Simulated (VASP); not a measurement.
Computed with PBE GGA, VASP's PBE PAW potentials (set 64) (plane waves; VASP 6.6.1).

Input for VASP

**KPOINTS**
```
Automatic
0
gamma
11 11 3
```

### POSCAR
```
Re
1
    2.7495150000     0.0000000000     0.0000000000
   -1.3747580000     2.3811500000     0.0000000000
    0.0000000000     0.0000000000     8.8843230000
Re
4
Direct
  0.0000000000   0.0000000000   0.0000000000
  0.0000000000   0.0000000000   0.5000000000
  0.3333330000   0.6666670000   0.2500000000
  0.6666670000   0.3333330000   0.7500000000
```

INCAR:
```
ALGO  =  Normal
LREAL  =  F
ENCUT  =  300   ! plane-wave cut-off (eV)
LWAVE  =  F
SYSTEM  =  Re
LMAXMIX  =  6
LASPH  =  T   ! aspherical one-centre terms
ISIF  =  2   ! forces and stress, cell fixed
SIGMA  =  0.272   ! width (eV)
ISMEAR  =  0
GGA  =  PE
PREC  =  Accurate
EDIFF  =  1E-6   ! SCF stop (eV)
NELM  =  100
LCHARG  =  F
```

POTCAR, in this order: Re (PBE.64 set). Program: vasp_std.

At this cut-off the stress carries a Pulay error, which pulls relaxed volumes low. Unless said otherwise, spin-orbit coupling is left out, though it shifts the bands of the heavy elements here.

Estimate the energy per atom (σ→0), pressure, band gap (on the k-mesh).

```
Item                                                         Value
------------------------  ----------------------------------------
energy per atom (σ→0)                              -12.396 eV/atom
band gap (on the k-mesh)  none (metal, semimetal or under 0.01 eV)
pressure                                                  8.42 GPa
```

File OSZICAR:
```
...
DAV:  16    -0.496346048149E+02   -0.15012E-04   -0.14800E-04  1384   0.290E-02    0.852E-03
DAV:  17    -0.496346137955E+02   -0.89806E-05   -0.88789E-05  1224   0.309E-02    0.568E-03
DAV:  18    -0.496346190026E+02   -0.52071E-05   -0.52519E-05  1176   0.210E-02    0.511E-03
DAV:  19    -0.496346221558E+02   -0.31532E-05   -0.31199E-05  1128   0.215E-02    0.527E-03
DAV:  20    -0.496346240202E+02   -0.18644E-05   -0.18530E-05  1054   0.165E-02    0.376E-03
DAV:  21    -0.496346251542E+02   -0.11341E-05   -0.11243E-05  1056   0.161E-02    0.403E-03
DAV:  22    -0.496346258781E+02   -0.72381E-06   -0.70338E-06  1048   0.136E-02
   1 F= -.49634626E+02 E0= -.49583176E+02  d E =-.102901E+00
```

The structure is a double-hcp stacking of Re from a computed database, not the hcp ground state of real rhenium. Its cell was scaled and not relaxed at this level, so the pressure belongs to this chosen volume. VASP warned that the highest band is occupied, so more bands are needed.
